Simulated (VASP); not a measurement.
These are PBEsol GGA, VASP's PBE PAW potentials (set 64) (plane waves; VASP) values and carry that method's errors.

A VASP calculation is set up with these files.

POSCAR:
```
SnS2
1.0
  1.8255565787  -3.1619570227   0.0000000000
  1.8255565787   3.1619570227   0.0000000000
  0.0000000000   0.0000000000   6.0440694758
Sn S
1 2
Direct
  0.0000000000   0.0000000000   0.0000000000
  0.3333330000   0.6666670000   0.2437935653
  0.6666670000   0.3333330000   0.7562064347
```

**INCAR**
```
ALGO = Normal
CSHIFT = 0.1
EDIFF = 1E-7
ENCUT = 400
GGA = PS
ISMEAR = 0
LASPH = .TRUE.
LCHARG = .FALSE.
LMAXMIX = 4
LOPTICS = .TRUE.
LREAL = .FALSE.
LWAVE = .FALSE.
NBANDS = 51
NEDOS = 1001
NELM = 100
PREC = Accurate
SIGMA = 0.01
SYSTEM = SnS2
```

### KPOINTS
```
Automatic mesh
0
Gamma
11 11 6
0 0 0
```

POTCAR, in this order: Sn_d S (PBE.64 set). Program: vasp_std.

Output

**OUTCAR**
```
 ion  position               nearest neighbor table
   1  0.000  0.000  0.000-   2 2.57   3 2.57   3 2.57   2 2.57   3 2.57   2 2.57
   2  0.333  0.667  0.244-   1 2.57   1 2.57   1 2.57
   3  0.667  0.333  0.756-   1 2.57   1 2.57   1 2.57
  LATTYP: Found a hexagonal cell.
 ALAT       =     3.6511133967
 C/A-ratio  =     1.6554044805
 Subroutine PRICEL returns:
 Original cell was already a primitive cell.
 Subroutine GETGRP returns: Found 12 space group operations
The static configuration has the point symmetry D_3d.
The dynamic configuration has the point symmetry D_3d.
 Subroutine INISYM returns: Found 12 space group operations
 Subroutine IBZKPT returns following result:
 Found     84 irreducible k-points:

 Following reciprocal coordinates:
            Coordinates               Weight
  0.000000  0.000000  0.000000      1.000000
  0.090909 -0.000000  0.000000      6.000000
  0.181818 -0.000000  0.000000      6.000000
  0.272727 -0.000000  0.000000      6.000000
  0.363636  0.000000  0.000000      6.000000
  0.454545  0.000000  0.000000      6.000000
  0.090909  0.090909  0.000000      6.000000
  0.181818  0.090909  0.000000     12.000000
  0.272727  0.090909  0.000000     12.000000
  0.363636  0.090909  0.000000     12.000000
  0.454545  0.090909  0.000000      6.000000
  0.181818  0.181818  0.000000      6.000000
  0.272727  0.181818  0.000000     12.000000
  0.363636  0.181818  0.000000     12.000000
  0.272727  0.272727  0.000000      6.000000
  0.363636  0.272727  0.000000      6.000000
  0.000000  0.000000  0.166667      2.000000
  0.090909 -0.000000  0.166667      6.000000
 -0.000000  0.090909  0.166667      6.000000
  0.181818 -0.000000  0.166667      6.000000
 -0.000000  0.181818  0.166667      6.000000
  0.272727 -0.000000  0.166667      6.000000
...
```

OSZICAR:
```
       N       E                     dE             d eps       ncg     rms          rms(c)
DAV:   1     0.213808176109E+03    0.21381E+03   -0.76034E+03 10887   0.505E+02
DAV:   2     0.161266980902E+02   -0.19768E+03   -0.17608E+03  9694   0.231E+02
DAV:   3    -0.137034834778E+02   -0.29830E+02   -0.29267E+02 10064   0.557E+01
DAV:   4    -0.147159796647E+02   -0.10125E+01   -0.10112E+01 10248   0.109E+01
DAV:   5    -0.147298422062E+02   -0.13863E-01   -0.13860E-01 10845   0.130E+00    0.849E+00
DAV:   6    -0.143108975057E+02    0.41894E+00   -0.32698E-01 12504   0.402E+00    0.581E+00
DAV:   7    -0.142745175714E+02    0.36380E-01   -0.10992E-01 11994   0.129E+00    0.171E+00
DAV:   8    -0.142722356303E+02    0.22819E-02   -0.15755E-02 12366   0.585E-01    0.453E-01
DAV:   9    -0.142721832170E+02    0.52413E-04   -0.11617E-03  9970   0.108E-01    0.153E-01
DAV:  10    -0.142721859128E+02   -0.26959E-05   -0.12467E-04 10897   0.344E-02    0.534E-02
DAV:  11    -0.142722116286E+02   -0.25716E-04   -0.23672E-05  9511   0.150E-02    0.815E-03
DAV:  12    -0.142722127541E+02   -0.11255E-05   -0.11474E-06 10519   0.405E-03    0.939E-03
DAV:  13    -0.142722134279E+02   -0.67386E-06   -0.47241E-07  9479   0.276E-03    0.727E-04
DAV:  14    -0.142722134288E+02   -0.87402E-09   -0.29574E-08  9676   0.802E-04
   1 F= -.14272213E+02 E0= -.14272213E+02  d E =-.370406E-27
 imaginary and real dielectric function
```

File OUTCAR:
```
------------------------ aborting loop because EDIFF is reached ----------------------------------------
  FORCE on cell =-STRESS in cart. coord.  units (eV):
  Direction    XX          YY          ZZ          XY          YZ          ZX
  --------------------------------------------------------------------------------------
  Total       -0.0174904     -0.0174904      0.0121560      0.0000000      0.0000000      0.0000000
  in kB       -0.4016052     -0.4016053      0.2791204      0.0000000      0.0000000      0.0000000
  external PRESSURE =      -0.1746967 kB  Pullay stress =       0.0000000 kB
  volume of cell :       69.78
      direct lattice vectors                 reciprocal lattice vectors
     1.825556579 -3.161957023  0.000000000     0.273889074 -0.158129917  0.000000000
     1.825556579  3.161957023  0.000000000     0.273889074  0.158129917  0.000000000
     0.000000000  0.000000000  6.044069476     0.000000000  0.000000000  0.165451440
  FREE ENERGIE OF THE ION-ELECTRON SYSTEM (eV)
  ---------------------------------------------------
  free  energy   TOTEN  =       -14.2722134288 eV

  energy  without entropy=      -14.2722134288  energy(sigma->0) =      -14.27221343

 plasma frequency squared (from intraband transitions) (eV^2)
  --------------------------------------------------------------------------------------
       0.000       0.000       0.000
      -0.000       0.000      -0.000
       0.000      -0.000       0.000

 plasma frequency squared (from interband transitions, int dw w eps(2)(w)) (eV^2)
  --------------------------------------------------------------------------------------
     357.671       0.000       0.000      -0.000      -0.000      -0.000
      -0.000       0.000     357.672       0.000      -0.000      -0.000
      -0.000       0.000      -0.000       0.000     357.188       0.000
```
(Selected blocks of OUTCAR.)

**OUTCAR**
```
 val. band max:        4.2087761297   @ k =   0.0909   0.0909   0.0000

 cond. band min:       5.6262594530   @ k =   0.0000   0.4545   0.3333


 Fermi energy:         4.2817074053

 k-point     1 :       0.0000    0.0000    0.0000
  band No.  band energies     occupation
      1     -16.5279      2.00000
      2     -16.5279      2.00000
      3     -16.4848      2.00000
      4     -16.4565      2.00000
      5     -16.4565      2.00000
      6      -9.4588      2.00000
      7      -7.4449      2.00000
      8      -1.2853      2.00000
      9       3.6778      2.00000
     10       3.6779      2.00000
     11       3.9903      2.00000
     12       3.9903      2.00000
     13       4.1694      2.00000
     14       6.1777      0.00000
     15       7.8591      0.00000
     16       9.6508      0.00000
     17       9.6508      0.00000
     18      12.9589      0.00000
     19      13.7582      0.00000
     20      13.7582      0.00000
     21      14.4892      0.00000
     22      15.6571      0.00000
     23      15.6571      0.00000
     24      15.7896      0.00000
     25      16.5101      0.00000
     26      16.5101      0.00000
     27      17.5898      0.00000
     28      18.0833      0.00000
     29      22.5230      0.00000
     30      22.5231      0.00000
     31      23.8495      0.00000
     32      24.1764      0.00000
     33      25.6135      0.00000
     34      25.6136      0.00000
     35      26.9560      0.00000
     36      26.9561      0.00000
     37      27.8878      0.00000
     38      27.8879      0.00000
     39      28.1112      0.00000
     40      30.6378      0.00000
     41      32.9858      0.00000
     42      33.6016      0.00000
     43      34.0325      0.00000
     44      34.0325      0.00000
     45      34.3535      0.00000
     46      34.3535      0.00000
     47      35.0069      0.00000
     48      35.0069      0.00000
     49      35.1582      0.00000
     50      36.7752      0.00000
     51      37.4924      0.00000
...
```

The dielectric response may not be converged in the k-mesh; for small gaps it tends to come out too large. Without a dispersion term in the relaxation, distances and binding between the weakly bound layers, chains or molecules are unreliable, and so is what depends on them. Unless said otherwise, spin-orbit coupling is left out, though it shifts the bands of the heavy elements here.

The compound is SnS2 in the 1T layered structure. It was relaxed first.
